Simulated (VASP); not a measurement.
```xyz
54
Lattice="12.1500 0.0000 0.0000 0.0000 12.1500 0.0000 0.0000 0.0000 12.1500" Properties=species:S:1:pos:R:3 pbc="T T T"
Tl     0.0000     0.0000     0.0000
Tl     0.0000     0.0000     4.0500
Tl     0.0000     0.0000     8.1000
Tl     0.0000     4.0500     0.0000
Tl     0.0000     4.0500     4.0500
Tl     0.0000     4.0500     8.1000
Tl     0.0000     8.1000     0.0000
Tl     0.0000     8.1000     4.0500
Tl     0.0000     8.1000     8.1000
Tl     4.0500     0.0000     0.0000
Tl     4.0500     0.0000     4.0500
Tl     4.0500     0.0000     8.1000
Tl     4.0500     4.0500     0.0000
Tl     4.0500     4.0500     8.1000
Tl     4.0500     8.1000     0.0000
Tl     4.0500     8.1000     4.0500
Tl     4.0500     8.1000     8.1000
Tl     8.1000     0.0000     0.0000
Tl     8.1000     0.0000     4.0500
Tl     8.1000     0.0000     8.1000
Tl     8.1000     4.0500     0.0000
Tl     8.1000     4.0500     4.0500
Tl     8.1000     4.0500     8.1000
Tl     8.1000     8.1000     0.0000
Tl     8.1000     8.1000     4.0500
Tl     8.1000     8.1000     8.1000
Br     2.0250     2.0250     2.0250
Br     2.0250     2.0250     6.0750
Br     2.0250     2.0250    10.1250
Br     2.0250     6.0750     2.0250
Br     2.0250     6.0750     6.0750
Br     2.0250     6.0750    10.1250
Br     2.0250    10.1250     2.0250
Br     2.0250    10.1250     6.0750
Br     2.0250    10.1250    10.1250
Br     6.0750     2.0250     2.0250
Br     6.0750     2.0250     6.0750
Br     6.0750     2.0250    10.1250
Br     6.0750     6.0750     2.0250
Br     4.0831     4.0715     4.0032
Br     6.0750     6.0750     6.0750
Br     6.0750     6.0750    10.1250
Br     6.0750    10.1250     2.0250
Br     6.0750    10.1250     6.0750
Br     6.0750    10.1250    10.1250
Br    10.1250     2.0250     2.0250
Br    10.1250     2.0250     6.0750
Br    10.1250     2.0250    10.1250
Br    10.1250     6.0750     2.0250
Br    10.1250     6.0750     6.0750
Br    10.1250     6.0750    10.1250
Br    10.1250    10.1250     2.0250
Br    10.1250    10.1250     6.0750
Br    10.1250    10.1250    10.1250
```

The numbers are results of PBE GGA, VASP's PBE PAW potentials (set 64) (plane waves; VASP 6.6.1), not measurements. Settings: PREC = Normal, LREAL = Auto, ISYM = 0, EDIFF = 1E-5, 400 eV cut-off, 1×1×1 Γ-centred mesh, Gaussian smearing of 0.050 eV, potentials Tl_d Br.

The supercell is sampled at Γ alone, which is coarse: total energies, pressure and levels can be off, energies of defects by several tenths of an eV.

Question: The ions are relaxed. Which structure does the run end with?

Answer: 
```xyz
54
Lattice="12.1500 0.0000 0.0000 0.0000 12.1500 0.0000 0.0000 0.0000 12.1500" Properties=species:S:1:pos:R:3 pbc="T T T"
Tl     0.0066     0.0218     0.0375
Tl    12.1452    12.1292     4.0824
Tl     0.0000     0.0016     8.0999
Tl    12.1271     4.0617     0.0237
Tl     0.1697     4.0497     4.0636
Tl    12.1307     4.0352     8.1373
Tl     0.0023     8.1000     0.0389
Tl    12.1497     8.1117     4.0868
Tl    12.1402     8.0666     8.1265
Tl     4.0475    12.1477    12.1098
Tl     4.0525     0.1728     4.0295
Tl     4.0193    12.1249     8.1002
Tl     4.0716     4.0610     0.2407
Tl     4.0494     4.0386     7.9314
Tl     4.0494     8.1419    12.1069
Tl     4.0630     7.8600     4.0248
Tl     4.0114     8.1021     8.1028
Tl     8.0986     0.0014     0.0020
Tl     8.1337    12.1381     4.0734
Tl     8.0622     0.0063     8.1107
Tl     8.1239     4.0454    12.1065
Tl     7.8522     4.0538     4.0254
Tl     8.1213     4.0525     8.0669
Tl     8.0834     8.0866     0.0314
Tl     8.1434     8.1410     4.0508
Tl     8.0599     8.0959     8.0962
Br     1.9361     1.9337     1.9333
Br     1.9338     1.9323     6.1656
Br     2.0227     2.0216    10.1219
Br     1.9351     6.1744     1.9276
Br     1.9304     6.1710     6.1660
Br     2.0229     6.0798    10.1205
Br     2.0246    10.1299     2.0032
Br     2.0164    10.1287     6.0788
Br     2.0264    10.1244    10.1219
Br     6.1783     1.9298     1.9237
Br     6.1730     1.9307     6.1635
Br     6.0786     2.0224    10.1205
Br     6.1809     6.1794     1.9229
Br     4.0803     4.0749     4.0152
Br     6.1703     6.1708     6.1609
Br     6.0795     6.0804    10.1211
Br     6.1007    10.1296     1.9999
Br     6.1016    10.1232     6.0770
Br     6.0752    10.1256    10.1209
Br    10.1374     2.0228     2.0053
Br    10.1410     2.0055     6.0807
Br    10.1245     2.0269    10.1232
Br    10.1346     6.0970     2.0015
Br    10.1261     6.0787     6.0744
Br    10.1252     6.0754    10.1223
Br    10.1358    10.1323     2.0059
Br    10.1273    10.1231     6.0718
Br    10.1244    10.1246    10.1223
```

Question: How much energy does the relaxation gain?

Answer: The energy (σ→0) changes by -5.5 meV/atom, in 30 ionic steps.

The cell is a 3×3×3 supercell of CsCl-type TlBr, the compound's ordinary phase, with a neutral antisite defect, Br on a Tl site (Br_Tl). The lattice was held fixed. The run is not spin-polarised, so no state with unpaired spins was tried.
